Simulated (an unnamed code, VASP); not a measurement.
# SnTeS in two plane-wave programs

Wanted: the spread between two codes on one cell, functional and k mesh. The cell is taken from a series of runs on this material, whose earlier steps may have relaxed, scaled, displaced or heated it; both programs get it as it stands.

Program: the unnamed code. Level of theory: plane waves, with VASP 6.6.1 beside it; LDA. Results are calculated unless marked as measured.

## (1) The starting structure

The cell holds 3 atoms: 1 Sn, 1 S and 1 Te. Cell: a = 3.789 Å, b = 3.789 Å, c = 30.000 Å, α = 90.0°, β = 90.0°, γ = 120.0°. Vacuum lies along c.

Coordinates:

```
Sn S Te
1.0
     3.78940    0.00000    0.00000
    -1.89470    3.28172    0.00000
     0.00000    0.00000   30.00000
Sn S Te
1 1 1
Cartesian
  0.0000 0.0000 10.1267
  0.0000 2.1878 11.5346
  1.8947 1.0939 8.2388
```

## (2) VASP: zone-centre phonons, LDA

Second derivatives magnify differences that forces hide, and they need a tight electronic threshold.

Lines of VASP's logs that name or quote its potential files are left out.

INCAR

```
SYSTEM = SnTeS
PREC = Accurate
ENCUT = 500
EDIFF = 1E-08
NELM = 120
ISMEAR = 1
SIGMA = 0.15
LREAL = .FALSE.
ALGO = Normal
GGA = PW92
NBANDS = 19
LORBIT = 11
LWAVE = .FALSE.
LCHARG = .FALSE.
ISIF = 2
IBRION = 8
LASPH = .TRUE.
GGA_COMPAT = .FALSE.
NELMDL = -8
KPAR = 2
```

POSCAR

```
SnTeS
1.0
    3.7894017618      0.0000000000      0.0000000000
   -1.8947008809      3.2817181909      0.0000000000
    0.0000000000      0.0000000000     30.0000000000
Sn S Te
1 1 1
Direct
    0.0000000000      0.0000000000      0.3375562753
    0.3333333333      0.6666666667      0.3844852149
    0.6666666667      0.3333333333      0.2746251765
```

KPOINTS

```
Automatic mesh
0
Gamma
12 12 1
0 0 0
```

The projector-augmented-wave data sets are Sn_d, S and Te (LDA family, release 64).

Launch:

```
$ mpirun -np 2 vasp_std
```

Numbers of over 12 decimals in the logs are rounded to 6 here.

Log:

```text
[banner, memory and clock lines left out]
running    2 mpi-ranks, on    1 nodes
 distrk:  each k-point on    1 cores,    2 groups
 distr:  one band on    1 cores,    1 groups

 POSCAR found type information on POSCAR SnS Te
 POSCAR found :  3 types and       3 ions
|                                                                             |
|               ----> ADVICE to this user running VASP <----                  |
|                                                                             |
|     You enforced a specific xc type in the INCAR file but a different       |
|     [... a line on the potential file left out ...]
|     I HOPE YOU KNOW WHAT YOU ARE DOING!                                     |
|                                                                             |

 LDA part: xc-table for (Slater(with rela. corr.)+PW92), standard interpolation
 POSCAR, INCAR and KPOINTS ok, starting setup
 FFT: planning ... GRIDC
 FFT: planning ... GRID_SOFT
 FFT: planning ... GRID
 WAVECAR not read
 entering main loop
       N       E                     dE             d eps       ncg     rms          rms(c)
DAV:   1     0.172077995137E+03    0.17208E+03   -0.10295E+04   874   0.995E+02
DAV:   2     0.615010880329E+01   -0.16593E+03   -0.16199E+03   962   0.213E+02
DAV:   3    -0.129673460112E+02   -0.19117E+02   -0.18970E+02   969   0.865E+01
DAV:   4    -0.135905935306E+02   -0.62325E+00   -0.62196E+00  1047   0.180E+01
DAV:   5    -0.136051155222E+02   -0.14522E-01   -0.14518E-01  1105   0.256E+00
DAV:   6    -0.136052637243E+02   -0.14820E-03   -0.14820E-03  1067   0.236E-01
DAV:   7    -0.136052704409E+02   -0.67167E-05   -0.67165E-05  1111   0.455E-02
DAV:   8    -0.136052705443E+02   -0.10341E-06   -0.10326E-06  1070   0.561E-03    0.804E+00
DAV:   9    -0.133024909378E+02    0.30278E+00   -0.10558E+00  1041   0.767E+00    0.511E+00
DAV:  10    -0.132873163479E+02    0.15175E-01   -0.55488E-01   852   0.419E+00    0.148E+00
DAV:  11    -0.132683830980E+02    0.18933E-01   -0.18244E-01   849   0.214E+00    0.435E-01
DAV:  12    -0.132667020169E+02    0.16811E-02   -0.10615E-02   877   0.764E-01    0.376E-01
DAV:  13    -0.132667691009E+02   -0.67084E-04   -0.37990E-03   935   0.295E-01    0.173E-01
DAV:  14    -0.132666609733E+02    0.10813E-03   -0.24710E-03   902   0.230E-01    0.993E-02
[...]
DAV:  29    -0.132670616150E+02   -0.63176E-06   -0.15503E-08   735   0.547E-04    0.833E-04
DAV:  30    -0.132670621226E+02   -0.50764E-06   -0.82691E-09   769   0.398E-04    0.772E-04
DAV:  31    -0.132670621984E+02   -0.75781E-07   -0.14330E-09   817   0.229E-04    0.765E-04
DAV:  32    -0.132670623162E+02   -0.11780E-06   -0.16842E-09   686   0.199E-04    0.554E-04
DAV:  33    -0.132670624462E+02   -0.12999E-06   -0.13979E-09   709   0.163E-04    0.354E-04
DAV:  34    -0.132670625021E+02   -0.55864E-07   -0.21474E-10   795   0.116E-04    0.205E-04
DAV:  35    -0.132670625281E+02   -0.26044E-07    0.70590E-11   732   0.872E-05    0.568E-05
DAV:  36    -0.132670625325E+02   -0.44170E-08    0.34035E-10   654   0.478E-05
   1 F= -.13267063E+02 E0= -.13266126E+02  d E =-.280912E-02
 Linear response reoptimize wavefunctions to high precision
DAV:   1    -0.132670625368E+02   -0.43042E-08    0.35238E-10   696   0.383E-05
DAV:   2    -0.132670625368E+02   -0.54570E-11    0.39410E-10   590   0.206E-05
 Linear response DOF=           6
 Linear response progress:
  Degree of freedom:   1/  6
       N       E                     dE             d eps       ncg     rms          rms(c)
RMM:   1    -0.210856440552E+00   -0.21086E+00    0.81002E-01  3323   0.136E+01
RMM:   2    -0.216600936886E+00   -0.57445E-02   -0.14923E-02  5101   0.950E-01    0.887E-02
RMM:   3    -0.216611952463E+00   -0.11016E-04   -0.12521E-03  5575   0.248E-01    0.480E-02
RMM:   4    -0.216441978789E+00    0.16997E-03   -0.11356E-04  5754   0.784E-02    0.173E-02
RMM:   5    -0.216397600581E+00    0.44378E-04   -0.16211E-05  5947   0.289E-02    0.504E-03
RMM:   6    -0.216404943095E+00   -0.73425E-05   -0.20680E-06  6235   0.110E-02    0.231E-03
RMM:   7    -0.216409422397E+00   -0.44793E-05   -0.11916E-07  6284   0.440E-03    0.114E-03
RMM:   8    -0.216412145282E+00   -0.27229E-05   -0.72265E-08  6038   0.200E-03    0.207E-04
RMM:   9    -0.216411646162E+00    0.49912E-06   -0.94879E-08  6379   0.889E-04    0.606E-05
RMM:  10    -0.216411638923E+00    0.72390E-08    0.10128E-08  6121   0.426E-04    0.292E-05
 first order change of Fermi-energy  -0.20351E-04
 force on displaced ion       1 direction 1 :  -4.045  -0.000   0.000
 Linear response progress:
  Degree of freedom:   2/  6
       N       E                     dE             d eps       ncg     rms          rms(c)
RMM:   1    -0.240639077528E+00   -0.24064E+00    0.79025E-01   863   0.136E+01
RMM:   2    -0.245614008660E+00   -0.49749E-02   -0.16626E-02  1326   0.928E-01    0.153E-01
RMM:   3    -0.244873895931E+00    0.74011E-03   -0.14821E-03  1472   0.267E-01    0.945E-02
RMM:   4    -0.244675664041E+00    0.19823E-03   -0.30268E-04  1410   0.113E-01    0.524E-02
RMM:   5    -0.244380400471E+00    0.29526E-03   -0.62041E-05  1496   0.529E-02    0.153E-02
RMM:   6    -0.244411152012E+00   -0.30752E-04   -0.71100E-06  1547   0.184E-02    0.643E-03
RMM:   7    -0.244446355724E+00   -0.35204E-04   -0.25372E-06  1476   0.981E-03    0.208E-03
[...]
RMM:  12    -0.244452665948E+00    0.34890E-06   -0.50875E-08  1527   0.242E-04    0.552E-05
RMM:  13    -0.244452733143E+00   -0.67194E-07    0.43712E-09  1439   0.256E-04    0.262E-05
RMM:  14    -0.244452595841E+00    0.13730E-06   -0.26847E-08  1546   0.106E-04    0.168E-05
RMM:  15    -0.244452637964E+00   -0.42123E-07   -0.15784E-08  1516   0.724E-05    0.118E-05
RMM:  16    -0.244452709205E+00   -0.71241E-07    0.95866E-09  1550   0.392E-05    0.638E-06
RMM:  17    -0.244452718118E+00   -0.89132E-08    0.69370E-09  1446   0.379E-05    0.379E-06
 first order change of Fermi-energy   0.12556E+01
 force on displaced ion       1 direction 3 :   0.000  -0.000 -11.368
 Linear response progress:
  Degree of freedom:   3/  6
       N       E                     dE             d eps       ncg     rms          rms(c)
RMM:   1    -0.101867511183E+00   -0.10187E+00    0.31645E-02  6539   0.187E+00
RMM:   2    -0.100426454101E+00    0.14411E-02   -0.39842E-03  5128   0.387E-01    0.122E-01
RMM:   3    -0.100695340630E+00   -0.26889E-03   -0.35224E-04  5389   0.120E-01    0.544E-02
RMM:   4    -0.100948237969E+00   -0.25290E-03   -0.77741E-05  5540   0.511E-02    0.126E-02
RMM:   5    -0.100983442901E+00   -0.35205E-04   -0.65899E-06  5861   0.150E-02    0.595E-03
RMM:   6    -0.100968635449E+00    0.14807E-04   -0.72116E-07  5742   0.479E-03    0.242E-03
RMM:   7    -0.100976824529E+00   -0.81891E-05   -0.32667E-07  5750   0.185E-03    0.351E-04
RMM:   8    -0.100976378447E+00    0.44608E-06   -0.21711E-07  6275   0.557E-04    0.732E-05
RMM:   9    -0.100976072090E+00    0.30636E-06    0.80407E-07  6168   0.163E-04    0.359E-05
RMM:  10    -0.100975981597E+00    0.90493E-07   -0.25939E-07  5899   0.686E-05    0.186E-05
RMM:  11    -0.100976092684E+00   -0.11109E-06   -0.15621E-07  6241   0.287E-05    0.862E-06
RMM:  12    -0.100976093621E+00   -0.93723E-09    0.10071E-07  6052   0.126E-05    0.331E-06
RMM:  13    -0.100976095939E+00   -0.23173E-08    0.13729E-08  5612   0.508E-06    0.554E-07
 first order change of Fermi-energy   0.82233E-04
 force on displaced ion       2 direction 1 :  -3.043  -0.000  -0.000
 Linear response progress:
  Degree of freedom:   4/  6
       N       E                     dE             d eps       ncg     rms          rms(c)
RMM:   1    -0.138156148311E+00   -0.13816E+00    0.31503E-02  1660   0.194E+00
RMM:   2    -0.135982473881E+00    0.21737E-02   -0.38522E-03  1375   0.340E-01    0.142E-01
RMM:   3    -0.135721165556E+00    0.26131E-03   -0.39481E-04  1405   0.119E-01    0.746E-02
RMM:   4    -0.135727297469E+00   -0.61319E-05   -0.14630E-04  1306   0.641E-02    0.455E-02
RMM:   5    -0.135702726487E+00    0.24571E-04   -0.37499E-05  1445   0.347E-02    0.155E-02
RMM:   6    -0.135689165450E+00    0.13561E-04   -0.37792E-06  1461   0.118E-02    0.456E-03
RMM:   7    -0.135686026473E+00    0.31390E-05   -0.10989E-06  1360   0.535E-03    0.142E-03
RMM:   8    -0.135690377384E+00   -0.43509E-05   -0.18099E-07  1471   0.220E-03    0.796E-04
RMM:   9    -0.135691342436E+00   -0.96505E-06    0.44677E-08  1403   0.733E-04    0.292E-04
RMM:  10    -0.135691465708E+00   -0.12327E-06    0.26175E-07  1424   0.472E-04    0.191E-04
RMM:  11    -0.135691602351E+00   -0.13664E-06    0.90922E-08  1518   0.176E-04    0.756E-05
RMM:  12    -0.135692705390E+00   -0.11030E-05   -0.22876E-07  1449   0.382E-04    0.116E-04
RMM:  13    -0.135692846040E+00   -0.14065E-06    0.11733E-07  1426   0.108E-04    0.445E-05
RMM:  14    -0.135693041924E+00   -0.19588E-06    0.27270E-08  1464   0.105E-04    0.128E-05
RMM:  15    -0.135693077080E+00   -0.35156E-07   -0.36924E-08  1496   0.436E-05    0.121E-05
RMM:  16    -0.135693158049E+00   -0.80969E-07    0.44280E-09  1451   0.436E-05    0.737E-06
RMM:  17    -0.135693168127E+00   -0.10077E-07   -0.59304E-09  1524   0.192E-05    0.462E-06
RMM:  18    -0.135693158791E+00    0.93355E-08    0.22437E-08  1483   0.143E-05    0.146E-06
 first order change of Fermi-energy  -0.62080E+00
 force on displaced ion       2 direction 3 :  -0.000   0.000  -8.656
 Linear response progress:
  Degree of freedom:   5/  6
       N       E                     dE             d eps       ncg     rms          rms(c)
RMM:   1    -0.428096701433E-01   -0.42810E-01    0.18433E-02  6311   0.918E-01
RMM:   2    -0.424355336936E-01    0.37414E-03   -0.18058E-03  4937   0.245E-01    0.573E-02
RMM:   3    -0.425207037410E-01   -0.85170E-04   -0.14758E-04  5491   0.747E-02    0.366E-02
RMM:   4    -0.425990033276E-01   -0.78300E-04   -0.23760E-05  5619   0.322E-02    0.820E-03
RMM:   5    -0.426151292219E-01   -0.16126E-04   -0.13663E-06  6011   0.804E-03    0.291E-03
RMM:   6    -0.426150630262E-01    0.66196E-07   -0.20909E-07  5710   0.279E-03    0.414E-04
RMM:   7    -0.426143987104E-01    0.66432E-06   -0.93932E-08  6157   0.810E-04    0.203E-04
RMM:   8    -0.426146201921E-01   -0.22148E-06    0.43836E-08  5677   0.357E-04    0.268E-05
RMM:   9    -0.426146112778E-01    0.89143E-08    0.16450E-07  6321   0.119E-04    0.232E-05
RMM:  10    -0.426145814170E-01    0.29861E-07    0.12476E-09  5840   0.327E-05    0.111E-05
RMM:  11    -0.426145755025E-01    0.59145E-08   -0.33588E-09  6178   0.139E-05    0.317E-06
 first order change of Fermi-energy  -0.25836E-04
 force on displaced ion       3 direction 1 :  -1.951  -0.000   0.000
 Linear response progress:
  Degree of freedom:   6/  6
       N       E                     dE             d eps       ncg     rms          rms(c)
RMM:   1    -0.812337656811E-01   -0.81234E-01    0.38847E-02  1618   0.111E+00
RMM:   2    -0.804327083996E-01    0.80106E-03   -0.21704E-03  1369   0.239E-01    0.100E-01
RMM:   3    -0.803587339960E-01    0.73974E-04   -0.19286E-04  1348   0.794E-02    0.688E-02
RMM:   4    -0.804836274041E-01   -0.12489E-03   -0.62995E-05  1328   0.419E-02    0.253E-02
RMM:   5    -0.804209674990E-01    0.62660E-04   -0.11493E-05  1419   0.190E-02    0.117E-02
RMM:   6    -0.804237554001E-01   -0.27879E-05   -0.14420E-06  1331   0.704E-03    0.707E-03
RMM:   7    -0.804119815141E-01    0.11774E-04   -0.30925E-07  1386   0.329E-03    0.139E-03
RMM:   8    -0.804160764260E-01   -0.40949E-05   -0.51339E-08  1359   0.155E-03    0.570E-04
RMM:   9    -0.804172841879E-01   -0.12078E-05    0.13800E-08  1483   0.625E-04    0.141E-04
RMM:  10    -0.804172938084E-01   -0.96205E-08    0.78824E-08  1444   0.279E-04    0.738E-05
 first order change of Fermi-energy  -0.61053E+00
 force on displaced ion       3 direction 3 :   0.000  -0.000  -5.017
 Linear response finished
```

OUTCAR, selected parts (step 2):

```text
ion  position               nearest neighbor table
   1  0.000  0.000  0.338-   2 2.60   2 2.60   2 2.60   3 2.89   3 2.89   3 2.89
   2  0.333  0.667  0.384-   1 2.60   1 2.60   1 2.60
   3  0.667  0.333  0.275-   1 2.89   1 2.89   1 2.89

  LATTYP: Found a hexagonal cell.
 ALAT       =     3.7894017618
 C/A-ratio  =     7.9168169241

 Subroutine GETGRP returns: Found  6 space group operations
 (whereof  6 operations were pure point group operations)

The static configuration has the point symmetry C_3v.

 Found     19 irreducible k-points:

   k-points           NKPTS =     19   k-points in BZ     NKDIM =     19   number of bands    NBANDS=     19

   dimension x,y,z NGX =    28 NGY =   28 NGZ =  224
   dimension x,y,z NGXF=    56 NGYF=   56 NGZF=  448

   ENCUT  =  500.0 eV  36.75 Ry    6.06 a.u.   6.91  6.91 54.70*2*pi/ulx,y,z

   NELECT =      26.0000    total number of electrons

 k-points in reciprocal lattice and weights: Automatic mesh
   0.00000000  0.00000000  0.00000000       0.007
   0.08333333 -0.00000000  0.00000000       0.042
   0.16666667 -0.00000000  0.00000000       0.042
   0.25000000 -0.00000000  0.00000000       0.042
   0.33333333 -0.00000000  0.00000000       0.042
   0.41666667 -0.00000000  0.00000000       0.042
   0.50000000 -0.00000000  0.00000000       0.021
   0.08333333  0.08333333  0.00000000       0.042
   0.16666667  0.08333333  0.00000000       0.083
[...]
0.33333333  0.25000000  0.00000000       0.083
   0.33333333  0.33333333  0.00000000       0.014

 average (electrostatic) potential at core
       1-109.9766       2 -95.0045       3 -97.7747

  Total        0.0235497      0.0235497      0.0086109      0.0000000     -0.0000000      0.0000000
  in kB        0.1011352      0.1011352      0.0369801      0.0000000     -0.0000000      0.0000000
  external PRESSURE =       0.0797502 kB  Pullay stress =       0.0000000 kB

  energy-cutoff  :      500.00
  volume of cell :      373.07
      direct lattice vectors                 reciprocal lattice vectors
     3.789401762  0.000000000  0.000000000     0.263893897  0.152359213  0.000000000
    -1.894700881  3.281718191  0.000000000     0.000000000  0.304718425  0.000000000
     0.000000000  0.000000000 30.000000000     0.000000000  0.000000000  0.033333333

 POSITION                                       TOTAL-FORCE (eV/Angst)
 -----------------------------------------------------------------------------------
      0.00000      0.00000     10.12669        -0.000000     -0.000000      0.005620
     -0.00000      2.18781     11.53456         0.000000     -0.000000      0.005498
      1.89470      1.09391      8.23876         0.000000      0.000000     -0.011118
 -----------------------------------------------------------------------------------
    total drift:                                0.000000      0.000000     -0.000276

 Eigenvectors and eigenvalues of the dynamical matrix
 ----------------------------------------------------

   1 f  =    9.014529 THz    56.639954 2PiTHz  300.692309 cm-1    37.281078 meV
             X         Y         Z           dx          dy          dz
      0.000000  0.000000 10.126688    -0.000000   -0.000000    0.456503
     -0.000000  2.187812 11.534556    -0.000000   -0.000000   -0.889702
      1.894701  1.093906  8.238755     0.000000    0.000000    0.005914

   2 f  =    5.327222 THz    33.471922 2PiTHz  177.696994 cm-1    22.031609 meV
             X         Y         Z           dx          dy          dz
      0.000000  0.000000 10.126688    -0.000002    0.451737   -0.000000
     -0.000000  2.187812 11.534556     0.000003   -0.892082   -0.000000
      1.894701  1.093906  8.238755    -0.000000    0.011109    0.000000

   3 f  =    5.327222 THz    33.471922 2PiTHz  177.696994 cm-1    22.031609 meV
             X         Y         Z           dx          dy          dz
      0.000000  0.000000 10.126688    -0.451737   -0.000002   -0.000000
     -0.000000  2.187812 11.534556     0.892082    0.000003   -0.000000
      1.894701  1.093906  8.238755    -0.011109   -0.000000   -0.000000

   4 f  =    4.210262 THz    26.453855 2PiTHz  140.439217 cm-1    17.412236 meV
             X         Y         Z           dx          dy          dz
      0.000000  0.000000 10.126688    -0.000000   -0.000000    0.604126
     -0.000000  2.187812 11.534556    -0.000000   -0.000000    0.305081
      1.894701  1.093906  8.238755     0.000000    0.000000   -0.736177

   5 f  =    2.623647 THz    16.484858 2PiTHz   87.515434 cm-1    10.850526 meV
             X         Y         Z           dx          dy          dz
      0.000000  0.000000 10.126688    -0.000003    0.607103    0.000000
     -0.000000  2.187812 11.534556    -0.000001    0.298256   -0.000000
      1.894701  1.093906  8.238755     0.000004   -0.736525   -0.000000

   6 f  =    2.623647 THz    16.484858 2PiTHz   87.515434 cm-1    10.850526 meV
             X         Y         Z           dx          dy          dz
      0.000000  0.000000 10.126688     0.607103    0.000003    0.000000
     -0.000000  2.187812 11.534556     0.298256    0.000001   -0.000000
      1.894701  1.093906  8.238755    -0.736525   -0.000004   -0.000000

   7 f/i=    0.002043 THz     0.012835 2PiTHz    0.068138 cm-1     0.008448 meV
             X         Y         Z           dx          dy          dz
      0.000000  0.000000 10.126688    -0.000000    0.000000   -0.653174
     -0.000000  2.187812 11.534556    -0.000000    0.000000   -0.339640
      1.894701  1.093906  8.238755    -0.000000    0.000000   -0.676763

   8 f/i=    0.002888 THz     0.018147 2PiTHz    0.096338 cm-1     0.011944 meV
             X         Y         Z           dx          dy          dz
      0.000000  0.000000 10.126688    -0.022360    0.653345    0.000000
     -0.000000  2.187812 11.534556    -0.011611    0.339261    0.000000
      1.894701  1.093906  8.238755    -0.023133    0.675923    0.000000

   9 f/i=    0.002888 THz     0.018147 2PiTHz    0.096338 cm-1     0.011944 meV
             X         Y         Z           dx          dy          dz
      0.000000  0.000000 10.126688     0.653345    0.022360   -0.000000
     -0.000000  2.187812 11.534556     0.339261    0.011611   -0.000000
      1.894701  1.093906  8.238755     0.675923    0.023133   -0.000000

 ELASTIC MODULI CONTR FROM IONIC RELAXATION (kBar)
 Direction    XX          YY          ZZ          XY          YZ          ZX
 --------------------------------------------------------------------------------
 XX         -64.1586    -43.1537    -92.0058     -0.0000     13.9923      0.0000
 YY         -43.1537    -64.1586    -92.0058      0.0000    -13.9923     -0.0000
 ZZ         -92.0058    -92.0058   -171.3911      0.0000     -0.0000     -0.0000
 XY          -0.0000      0.0000      0.0000    -10.5025      0.0000     25.1033
 YZ          13.9923    -13.9923     -0.0000      0.0000    -34.1503     -0.0000
 ZX           0.0000     -0.0000     -0.0000     25.1033     -0.0000    -87.8774
 --------------------------------------------------------------------------------
```

(Part 1 of 2 ends here.)

[Lines on the potential files, build, host, timing and source positions are cut from VASP's logs without a mark.]

[Logs are printed without paths, hosts, clocks, repeated set-up lines and the standing remarks that a program may print on its own settings, such as how far it seeks lower states.]

[Hosts, paths, dates, database ids (printed as entryN), source tags and the programs' standing remarks are cut or masked in the printed files.]

[VASP runs that did not converge can be left out without a line of their own.]
